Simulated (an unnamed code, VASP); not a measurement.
## As: VASP beside the unnamed code

Wanted: the spread between two codes on one cell, functional and k mesh. The cell is taken from a series of runs on this material, whose earlier steps may have relaxed, scaled, displaced or heated it; both programs get it as it stands.

Main program and level: unnamed code; plane waves, with VASP 6.6.1 beside it; PBE.

**1. Starting point**

The cell holds 2 atoms: 2 As. Its edges and angles: a = 3.534 Å, b = 3.588 Å, c = 26.580 Å, α = 90.0°, β = 90.0°, γ = 119.5°. Vacuum lies along c.

As a file:

```xyz
2
Lattice="3.5341 0.0000 0.0000 -1.7671 3.1231 0.0000 0.0000 0.0000 26.5800" Properties=species:S:1:pos:R:3
As    0.0000    2.0863   10.7002
As    1.7671    1.0368    9.2998
```

**2. VASP: zone-centre phonons, PBE, pair 1**

Second derivatives magnify differences that forces hide, and they need a tight electronic threshold.

Lines of VASP's logs that name or quote its potential files are left out.

INCAR reads:

```
SYSTEM = As
PREC = Accurate
ENCUT = 500
EDIFF = 1E-08
NELM = 120
ISMEAR = 0
SIGMA = 0.01
LREAL = .FALSE.
ALGO = Normal
GGA = PE
NBANDS = 11
LORBIT = 11
LWAVE = .FALSE.
LCHARG = .FALSE.
ISIF = 2
IBRION = 8
LASPH = .TRUE.
GGA_COMPAT = .FALSE.
EFERMI = MIDGAP
NELMDL = -8
KPAR = 2
```

POSCAR reads:

```
As
1.0
    3.5341139652      0.0000000000      0.0000000000
   -1.7670569826      3.1230943609      0.0000000000
    0.0000000000      0.0000000000     26.5800000000
As
2
Direct
    0.3340149002      0.6680298004      0.4025657875
    0.6659850998      0.3319701996      0.3498796602
```

KPOINTS reads:

```
Automatic mesh
0
Gamma
9 9 1
0 0 0
```

Potentials, in the order of the species: As (PBE family, release 64).

On the command line:

```console
$ mpirun -np 2 vasp_std
```

Numbers of over 12 decimals in the logs are rounded to 6 here.

The program printed:

```text
[banner, memory and clock lines left out]
running    2 mpi-ranks, on    1 nodes
 distrk:  each k-point on    1 cores,    2 groups
 distr:  one band on    1 cores,    1 groups

 POSCAR found type information on POSCAR As
 POSCAR found :  1 types and       2 ions
 LDA part: xc-table for (Slater+PW92), standard interpolation
 POSCAR, INCAR and KPOINTS ok, starting setup
 FFT: planning ... GRIDC
 FFT: planning ... GRID_SOFT
 FFT: planning ... GRID
 WAVECAR not read
 entering main loop
       N       E                     dE             d eps       ncg     rms          rms(c)
DAV:   1     0.636978892530E+02    0.63698E+02   -0.27176E+03   550   0.559E+02
DAV:   2    -0.284339235179E+01   -0.66541E+02   -0.60602E+02   865   0.939E+01
DAV:   3    -0.931767605537E+01   -0.64743E+01   -0.64624E+01   849   0.398E+01
DAV:   4    -0.938644919331E+01   -0.68773E-01   -0.68740E-01   765   0.476E+00
DAV:   5    -0.938686951339E+01   -0.42032E-03   -0.42031E-03   800   0.385E-01
DAV:   6    -0.938687131474E+01   -0.18014E-05   -0.18013E-05   770   0.208E-02
DAV:   7    -0.938687132513E+01   -0.10384E-07   -0.10304E-07   840   0.169E-03
DAV:   8    -0.938687132517E+01   -0.46157E-10   -0.19885E-10   789   0.920E-05    0.333E+00
DAV:   9    -0.934605848512E+01    0.40813E-01   -0.20911E-02   616   0.743E-01    0.198E+00
DAV:  10    -0.932271356575E+01    0.23345E-01   -0.44682E-02   667   0.110E+00    0.122E-01
DAV:  11    -0.932270050870E+01    0.13057E-04   -0.13650E-03   723   0.197E-01    0.371E-02
DAV:  12    -0.932254951942E+01    0.15099E-03   -0.15539E-04   795   0.674E-02    0.214E-02
DAV:  13    -0.932250736341E+01    0.42156E-04   -0.95331E-05   686   0.375E-02    0.113E-02
DAV:  14    -0.932252901421E+01   -0.21651E-04   -0.53603E-06   808   0.102E-02    0.673E-03
[...]
DAV:  19    -0.932275656540E+01   -0.11702E-04   -0.57504E-07   754   0.192E-03    0.408E-04
DAV:  20    -0.932276218540E+01   -0.56200E-05   -0.13158E-07   691   0.927E-04    0.230E-04
DAV:  21    -0.932276475521E+01   -0.25698E-05   -0.46964E-08   714   0.508E-04    0.884E-05
DAV:  22    -0.932276608314E+01   -0.13279E-05   -0.38827E-08   705   0.413E-04    0.624E-05
DAV:  23    -0.932276622576E+01   -0.14261E-06   -0.11338E-09   816   0.102E-04    0.147E-05
DAV:  24    -0.932276628640E+01   -0.60644E-07   -0.12851E-10   675   0.562E-05    0.723E-06
DAV:  25    -0.932276630053E+01   -0.14127E-07    0.41584E-10   617   0.234E-05    0.390E-06
DAV:  26    -0.932276630489E+01   -0.43677E-08    0.48194E-10   524   0.116E-05
   1 F= -.93227663E+01 E0= -.93227663E+01  d E =0.000000E+00
 Linear response reoptimize wavefunctions to high precision
DAV:   1    -0.932276630547E+01   -0.57491E-09    0.51205E-10   704   0.400E-06
DAV:   2    -0.932276630549E+01   -0.19327E-10    0.51029E-10   429   0.520E-07
 Linear response DOF=           3
 Linear response progress:
  Degree of freedom:   1/  3
       N       E                     dE             d eps       ncg     rms          rms(c)
RMM:   1    -0.385365012476E-01   -0.38537E-01    0.33480E-02  2196   0.105E+00
RMM:   2    -0.372982328166E-01    0.12383E-02   -0.16091E-03  1447   0.237E-01    0.570E-02
RMM:   3    -0.372823607447E-01    0.15872E-04   -0.48020E-05  1463   0.413E-02    0.334E-02
RMM:   4    -0.372937939412E-01   -0.11433E-04   -0.15189E-05  1564   0.277E-02    0.342E-03
RMM:   5    -0.372889858098E-01    0.48081E-05   -0.46394E-07  1637   0.426E-03    0.951E-04
RMM:   6    -0.372859265194E-01    0.30593E-05   -0.20266E-08  1650   0.113E-03    0.287E-04
RMM:   7    -0.372849491397E-01    0.97738E-06   -0.66599E-09  1654   0.489E-04    0.470E-05
RMM:   8    -0.372850097360E-01   -0.60596E-07   -0.31928E-10  1739   0.772E-05    0.244E-05
RMM:   9    -0.372850111072E-01   -0.13712E-08   -0.11324E-10  1642   0.505E-05    0.519E-06
 first order change of Fermi-energy  -0.57657E-03
 force on displaced ion       1 direction 1 :  -8.166   0.002   0.001
 Linear response progress:
  Degree of freedom:   2/  3
       N       E                     dE             d eps       ncg     rms          rms(c)
RMM:   1    -0.385383257230E-01   -0.38538E-01    0.36960E-02  1336   0.105E+00
RMM:   2    -0.376099035508E-01    0.92842E-03   -0.16189E-03   891   0.238E-01    0.576E-02
RMM:   3    -0.375944423960E-01    0.15461E-04   -0.49492E-05   894   0.414E-02    0.337E-02
RMM:   4    -0.376082137090E-01   -0.13771E-04   -0.15930E-05   970   0.281E-02    0.349E-03
RMM:   5    -0.376019482559E-01    0.62655E-05   -0.53906E-07   994   0.432E-03    0.106E-03
RMM:   6    -0.375982607080E-01    0.36875E-05   -0.55527E-08  1006   0.126E-03    0.323E-04
RMM:   7    -0.375974001395E-01    0.86057E-06   -0.75666E-10  1051   0.374E-04    0.119E-04
RMM:   8    -0.375972115913E-01    0.18855E-06   -0.28264E-09  1037   0.226E-04    0.275E-05
RMM:   9    -0.375972291951E-01   -0.17604E-07   -0.67731E-10  1052   0.569E-05    0.805E-06
RMM:  10    -0.375972066828E-01    0.22512E-07   -0.27665E-10  1077   0.207E-05    0.227E-06
RMM:  11    -0.375972096812E-01   -0.29984E-08   -0.24991E-10  1007   0.708E-06    0.877E-07
 first order change of Fermi-energy   0.12928E+01
 force on displaced ion       1 direction 2 :  -0.000  -7.905  -0.180
 Linear response progress:
  Degree of freedom:   3/  3
       N       E                     dE             d eps       ncg     rms          rms(c)
RMM:   1    -0.679667264168E-01   -0.67967E-01    0.44262E-02  1259   0.108E+00
RMM:   2    -0.665724178073E-01    0.13943E-02   -0.19660E-03   934   0.253E-01    0.891E-02
RMM:   3    -0.661085356592E-01    0.46388E-03   -0.23009E-04   989   0.742E-02    0.531E-02
RMM:   4    -0.657783597759E-01    0.33018E-03   -0.26580E-04  1032   0.731E-02    0.149E-02
RMM:   5    -0.657990665846E-01   -0.20707E-04   -0.40846E-06  1047   0.125E-02    0.523E-03
RMM:   6    -0.658298383091E-01   -0.30772E-04   -0.14155E-06  1037   0.561E-03    0.146E-03
RMM:   7    -0.658343612630E-01   -0.45230E-05   -0.18779E-07  1037   0.176E-03    0.910E-04
RMM:   8    -0.658442888233E-01   -0.99276E-05   -0.57390E-07  1049   0.238E-03    0.660E-04
RMM:   9    -0.658524531002E-01   -0.81643E-05   -0.43074E-07  1072   0.157E-03    0.232E-04
RMM:  10    -0.658537539730E-01   -0.13009E-05   -0.45056E-08  1090   0.472E-04    0.155E-04
RMM:  11    -0.658545639190E-01   -0.80995E-06   -0.20225E-07  1137   0.853E-04    0.807E-05
RMM:  12    -0.658547521825E-01   -0.18826E-06   -0.98955E-09  1098   0.176E-04    0.533E-05
RMM:  13    -0.658550590967E-01   -0.30691E-06   -0.46352E-08  1129   0.333E-04    0.347E-05
RMM:  14    -0.658550759093E-01   -0.16813E-07   -0.81530E-09  1085   0.494E-05    0.244E-05
RMM:  15    -0.658550832788E-01   -0.73695E-08   -0.11216E-08  1121   0.903E-05    0.185E-05
 first order change of Fermi-energy   0.31388E+01
 force on displaced ion       1 direction 3 :   0.000  -0.183 -13.237
 Linear response finished
```

Hardware: 2 MPI ranks of Intel Xeon Platinum 8259CL at 2.50GHz (Skylake/Cascade Lake), shared host.

Parts of OUTCAR (step 2):

```text
ion  position               nearest neighbor table
   1  0.334  0.668  0.403-   2 2.49   2 2.49   2 2.50
   2  0.666  0.332  0.350-   1 2.49   1 2.49   1 2.50

  LATTYP: Found a base centered orthorhombic cell.
 ALAT       =     3.5341139652
 B/A-ratio  =     1.7673987832
 C/A-ratio  =     7.5209798727

 Subroutine GETGRP returns: Found  4 space group operations
 (whereof  2 operations were pure point group operations)

The static configuration has the point symmetry C_1h.
 The point group associated with its full space group is C_2h.

 Found     25 irreducible k-points:

   k-points           NKPTS =     25   k-points in BZ     NKDIM =     25   number of bands    NBANDS=     11

   dimension x,y,z NGX =    28 NGY =   28 NGZ =  196
   dimension x,y,z NGXF=    56 NGYF=   56 NGZF=  392

   ENCUT  =  500.0 eV  36.75 Ry    6.06 a.u.   6.44  6.54 48.46*2*pi/ulx,y,z

   NELECT =      10.0000    total number of electrons

 k-points in reciprocal lattice and weights: Automatic mesh
   0.00000000  0.00000000  0.00000000       0.012
   0.11111111  0.00000000  0.00000000       0.049
   0.22222222  0.00000000  0.00000000       0.049
   0.33333333 -0.00000000  0.00000000       0.049
   0.44444444  0.00000000  0.00000000       0.049
   0.00000000  0.11111111  0.00000000       0.025
   0.11111111  0.11111111  0.00000000       0.049
   0.22222222  0.11111111  0.00000000       0.049
   0.33333333  0.11111111  0.00000000       0.049
[...]
0.00000000  0.44444444  0.00000000       0.025
   0.11111111  0.44444444  0.00000000       0.025

 average (electrostatic) potential at core
       1 -58.1401       2 -58.1401

  Total        0.8507964      0.2028916      0.1196177      0.0000000      0.0029548      0.0000000
  in kB        4.6463892      1.1080364      0.6532589      0.0000000      0.0161369      0.0000000
  external PRESSURE =       2.1358948 kB  Pullay stress =       0.0000000 kB

  energy-cutoff  :      500.00
  volume of cell :      293.37
      direct lattice vectors                 reciprocal lattice vectors
     3.534113965  0.000000000  0.000000000     0.282956353  0.160097628  0.000000000
    -1.767056983  3.123094361  0.000000000     0.000000000  0.320195257  0.000000000
     0.000000000  0.000000000 26.580000000     0.000000000  0.000000000  0.037622272

 POSITION                                       TOTAL-FORCE (eV/Angst)
 -----------------------------------------------------------------------------------
      0.00000      2.08632     10.70020        -0.000000      0.002101      0.086956
      1.76706      1.03677      9.29980         0.000000     -0.002101     -0.086956
 -----------------------------------------------------------------------------------
    total drift:                               -0.000000     -0.000000     -0.000001

 Eigenvectors and eigenvalues of the dynamical matrix
 ----------------------------------------------------

   1 f  =    9.295219 THz    58.403585 2PiTHz  310.055142 cm-1    38.441921 meV
             X         Y         Z           dx          dy          dz
      0.000000  2.086320 10.700199     0.000000    0.024026    0.706698
      1.767057  1.036774  9.299801    -0.000000   -0.024026   -0.706698

   2 f  =    7.298850 THz    45.860029 2PiTHz  243.463439 cm-1    30.185606 meV
             X         Y         Z           dx          dy          dz
      0.000000  2.086320 10.700199     0.707107    0.000000   -0.000000
      1.767057  1.036774  9.299801    -0.707107   -0.000000    0.000000

   3 f  =    7.178419 THz    45.103334 2PiTHz  239.446271 cm-1    29.687541 meV
             X         Y         Z           dx          dy          dz
      0.000000  2.086320 10.700199    -0.000000    0.706698   -0.024026
      1.767057  1.036774  9.299801     0.000000   -0.706698    0.024026

   4 f  =    0.000000 THz     0.000001 2PiTHz    0.000003 cm-1     0.000000 meV
             X         Y         Z           dx          dy          dz
      0.000000  2.086320 10.700199    -0.018016   -0.220987    0.671446
      1.767057  1.036774  9.299801    -0.018016   -0.220987    0.671446

   5 f/i=    0.000000 THz     0.000000 2PiTHz    0.000001 cm-1     0.000000 meV
             X         Y         Z           dx          dy          dz
      0.000000  2.086320 10.700199     0.700219    0.086392    0.047221
      1.767057  1.036774  9.299801     0.700219    0.086392    0.047221

   6 f/i=    0.000000 THz     0.000001 2PiTHz    0.000003 cm-1     0.000000 meV
             X         Y         Z           dx          dy          dz
      0.000000  2.086320 10.700199    -0.096793    0.666109    0.216633
      1.767057  1.036774  9.299801    -0.096793    0.666109    0.216633

 ELASTIC MODULI CONTR FROM IONIC RELAXATION (kBar)
 Direction    XX          YY          ZZ          XY          YZ          ZX
 --------------------------------------------------------------------------------
 XX         -25.5855    -11.7268    -50.3404      0.0000    -24.5647      0.0000
 YY         -11.7268    -24.4196    -51.1556     -0.0000     20.1710     -0.0000
 ZZ         -50.3404    -51.1556   -140.4565     -0.0000     -1.9865     -0.0000
 XY           0.0000     -0.0000     -0.0000     -8.9231      0.0000    -27.2038
 YZ         -24.5647     20.1710     -1.9865      0.0000    -75.4540      0.0000
 ZX           0.0000     -0.0000     -0.0000    -27.2038      0.0000    -82.9365
 --------------------------------------------------------------------------------
```

**3. The unnamed code: zone-centre phonons, PBE, pair 1**

The unnamed code runs on its PAW soft_1 files.

The same cell, functional and mesh now go to the unnamed code, which takes its cutoff from its data sets.

input.yaml reads:

```yaml
crystal:
  lattice:
    - [3.5341139652, 0.0, 0.0]
    - [-1.7670569826, 3.1230943609, 0.0]
    - [0.0, 0.0, 26.58]
  atoms:
    - { symbol: As, position: [0.3340149002, 0.6680298004, 0.4025657875] }
    - { symbol: As, position: [0.6659850998, 0.3319701996, 0.3498796602] }
  periodic: [true, true, false]
kpoints:
  mp_grid: { grid: [9, 9, 1] }
hamiltonian:
  xc: pbe
  pseudopotentials: { kind: paw, paw: { folder: soft_1 } }
scf:
  occupations: { method: fixed }
output:
  eigenvalues: true
phonons:
  method: dfpt
```

On the command line:

```console
$ dft run input.yaml --threads 4 --pin off --max-ram 16384MiB --backend cpu --events-out ev --progress --plain --runs-dir out
```

The program printed:

```text
Warning: crystal.symmetry: narrowed to the stabiliser of the run's FFT grids — unitary ops 4 → 2. A phonons.method: dfpt run fills in the rows of the dynamical matrix that it does not solve by its symmetry operations, which is exact only for operations that map its FFT grids onto themselves: filled in by any other, the frequencies could depend on the order in which like atoms are typed, or, by more than the grids' own error, on where the crystal sits among the grids' points. Excluded: 2 operations. The run can therefore solve more perturbations, solve them on more k-points, or both, and cost more. [rest of the remark cut]
Engine: dft, x86_64-unknown-linux-gnu
Pseudopotentials: kind: paw
Pseudopotential: As, paw, valence charge 15, recommended cutoff 420 eV (normal), soft_1/As.paw
Functional definition: PBE
  parameter kappa = 0.804
  parameter beta = 0.066725
  exchange = pbe_x(kappa = kappa, mu = beta*pi^2/3)
  correlation = pbe_c(beta = beta)
Crystal: 2 atoms, lattice volume = 293.373 Å³
Basis set: ecut = 420 eV, 5663 PW (Γ), exchange–correlation on 48×48×360 points (8 copies of the dense FFT grid, shifted against one another)
Bands: 19, of which v1, the nominal top of the filled ones, is band 15 counted from 1 (14 counted from 0)
Symmetry: 4 space group operations
k-points: 25 of 81 (irreducible under 2 space group operations, time reversal used)
Non-local potential: As, projectors of the file, l = 0: 2, l = 1: 2, l = 2: 3, l = 3: 1
PAW form: soft (Blöchl's): semilocal exchange-correlation on the pseudo side does not see the compensation charge
PAW one-centre angular grid: As, 590 points (default); XC on 64 Gauss nodes
Initial density: superposition of atomic densities (neutral atoms: chi_scale 0, normalization atom)
Initial wavefunctions: pseudopotential atomic-orbital guess
Functional: x = pbe(κ = 0.804, μ = 0.219515), c = pbe(β = 0.066725)
iter 1 solved again at ethr=9.74e-4 eV; its pass at ethr=3.10e-3 eV (dr2=2.92e-1 eV) is discarded
SCF iter   1: F=—  HF=-9712.319868 eV  |F-HF|=—  |Δ(HF+E_count)|=         —  Δρ=1.10e-2  dr2=2.95e-1  ethr=9.74e-4  ⟨swp⟩=2.0  Hψ=3019  notcnv=0  defer=37
preconditioner: auto → none  [insulator: Δε(μ)=1.516 eV  Ē_g=9.656 eV  n_scr=14 (ndim 8)  ℏωp=6.9 eV  f_vac=0.786  ε∞_Penn≈1.5]
SCF iter   2: F=—  HF=-9712.275847 eV  |F-HF|=—  |Δ(HF+E_count)|=   4.40e-2  Δρ=5.21e-3  dr2=5.07e-2  ethr=9.74e-4  ⟨swp⟩=3.0  Hψ=647  notcnv=0  defer=48
SCF iter   3: F=—  HF=-9712.273052 eV  |F-HF|=—  |Δ(HF+E_count)|=   2.79e-3  Δρ=9.37e-4  dr2=2.92e-3  ethr=1.69e-4  ⟨swp⟩=3.8  Hψ=1000  notcnv=0  defer=50
SCF iter   4: F=—  HF=-9712.272128 eV  |F-HF|=—  |Δ(HF+E_count)|=   9.24e-4  Δρ=2.88e-4  dr2=7.41e-5  ethr=9.72e-6  ⟨swp⟩=4.8  Hψ=1121  notcnv=0  defer=50
SCF iter   5: F=—  HF=-9712.272155 eV  |F-HF|=—  |Δ(HF+E_count)|=   2.73e-5  Δρ=3.93e-5  dr2=1.50e-6  ethr=2.47e-7  ⟨swp⟩=2.7  Hψ=647  notcnv=0  defer=50
SCF iter   6: F=—  HF=-9712.272161 eV  |F-HF|=—  |Δ(HF+E_count)|=   5.35e-6  Δρ=4.21e-6  dr2=9.73e-8  ethr=5.01e-9  ⟨swp⟩=3.2  Hψ=760  notcnv=0  defer=47
SCF iter   7: F=—  HF=-9712.272161 eV  |F-HF|=—  |Δ(HF+E_count)|=   3.76e-8  Δρ=7.00e-7  dr2=1.15e-9  ethr=3.24e-10  ⟨swp⟩=3.7  Hψ=998  notcnv=0  defer=47
SCF iter   8: F=-9712.272161 eV  HF=-9712.272161 eV  |F-HF|=1.07e-10  |Δ(HF+E_count)|=  5.75e-10  Δρ=1.80e-7  dr2=4.86e-11  ethr=1.00e-12  ⟨swp⟩=18.8  Hψ=4764  notcnv=0
SCF 1 converged in 8 iterations: F = -9712.272161 eV  dr2 = 4.86e-11
  greatest PAW one-centre occupation: 0.999 electrons in one spin orbital (limit 2), on the As atom at site 1 (counted from 0), in its partial waves of l = 2
DFPT response loops at Γ: preconditioner auto → none (the input reference at scf.mixing.eps_inf says where Resta's filter doesn't serve); β = 0.50; Broyden in place of MSR1
SCF converged after 8 iterations
Free energy (F): -9712.272161 eV
Harris-Foulkes:  -9712.272161 eV  (|F-HF|=1.07e-10)
Internal energy: -9712.272161 eV  (E = F + TS)
E sigma→0 (E₀):  -9712.272161 eV
Fermi energy:    -5.150747 eV
--- Per-component energies (eV) ---
  E_band       = -914.025369
  E_kinetic    = 192.591279
  E_local      = -45883.199521  (includes V_loc(G=0)·N_el)
  E_nonlocal   = -785.957069
  E_hartree    = 22966.449140
  E_xc         = -139.709853
  E_vxc        = -145.859172  (∫ρ·V_xc dr)
  E_paw        = -4026.742035  (= ΣΔE_a)
  E_vpaw       = -224.499266  (= ΣTr[D̂ρ^β])
  E_aug_tail   = -0.000013  (compensation charges beyond the density's cutoff)
  E_ewald      = 17964.295910
  E_smearing   = -0.000000  (= −TS)
  E_closure    = -0.000000  (closes the sum)
  Σ components = -9712.272161   (vs F -9712.272161, Δ=0.00e0)
--- Band table (eV; the first three rows and the last of 25) ---
  k-point 0: bands = [... 11 lower, -12.5811, -5.9852, -5.3302, -5.1507, -3.2138, -1.7940 (-1.7940°), -1.6695, -0.5162]
  k-point 1: bands = [... 11 lower, -12.5576, -6.7041, -5.9058, -5.4923, -2.5158, -1.7759 (-1.7759°), -1.3291, -0.2759]
  k-point 2: bands = [... 11 lower, -12.6469, -8.3484, -6.1373, -5.8111, -3.3196, -0.9401 (-0.9401°), -0.8266, 0.1633]
  k-point 24: bands = [... 11 lower, -13.5779, -8.6739, -8.5809, -6.1171, -2.3590, -2.2202, -0.5179, 1.6540]
  ° read free of the cell's end (the report's vacuum.weakly_bound_levels)
--- Phonons (Γ-DFPT): 6 representative perturbations + reference, on 25 of 81 k-points (Σ response iterations 21) ---
  ASR residual: 1.258e-4 → 0.000e0 eV/Å²; symmetrization residual: 1.153e-6 eV/Å²
  The last average, over the group as it would stand without the narrowing to the FFT grids, took up to 0.000e0 eV/Å² of the zone centre's force constants
  ASR residual per site (eV/Å²): 1.25e-4 1.26e-4
  Γ frequencies (cm⁻¹): 0.00 0.00 0.00 236.90 240.87 306.54
  non-analytic LO–TO correction: not included (Born effective charges unavailable; polar crystals: no LO–TO splitting at Γ)
```

Run time: 15 s. Hardware: 4 threads of Intel Xeon Platinum 8488C (Sapphire Rapids), shared host; peak memory 0.94 GiB.

Reading the cycles: dr2 is the Hartree energy of the density residual (eV), the measure of convergence; HF is the Harris–Foulkes estimate of the energy, which meets the free energy F at convergence.

**4. Side by side**

Known differences besides the potentials themselves: fixed occupations in the unnamed code, narrow Gaussian smearing in VASP; the unnamed code cuts the interaction across the vacuum, VASP repeats the sheet without a dipole correction; the data sets hold 30 valence electrons in the unnamed code (on its PAW soft_1 files) and 10 in VASP; the cutoff is 420 eV in the unnamed code and 500 eV in VASP. Total energies have different zeros and are not compared.

The two programs side by side:

| quantity | unnamed code | VASP | difference |
| --- | --- | --- | --- |
| optical mode 1 (cm⁻¹) | 236.9 | 239.4 | -1.06 % |
| optical mode 2 (cm⁻¹) | 240.9 | 243.5 | -1.07 % |
| optical mode 3 (cm⁻¹) | 306.5 | 310.1 | -1.13 % |

Modes are paired by rising frequency, not by their patterns, so a pair may set unlike modes beside each other; they are those without the splitting of longitudinal modes. Where the cell holds vacuum, a pressure given here is an average over it and none of the material.

(Continued in part 2 of 2.)

[Lines on the potential files, build, host, timing and source positions are cut from VASP's logs without a mark.]

[Logs are printed without paths, hosts, clocks, repeated set-up lines and the standing remarks that a program may print on its own settings, such as how far it seeks lower states.]

[Hosts, paths, dates, database ids (printed as entryN), source tags and the programs' standing remarks are cut or masked in the printed files.]

[VASP runs that did not converge can be left out without a line of their own.]
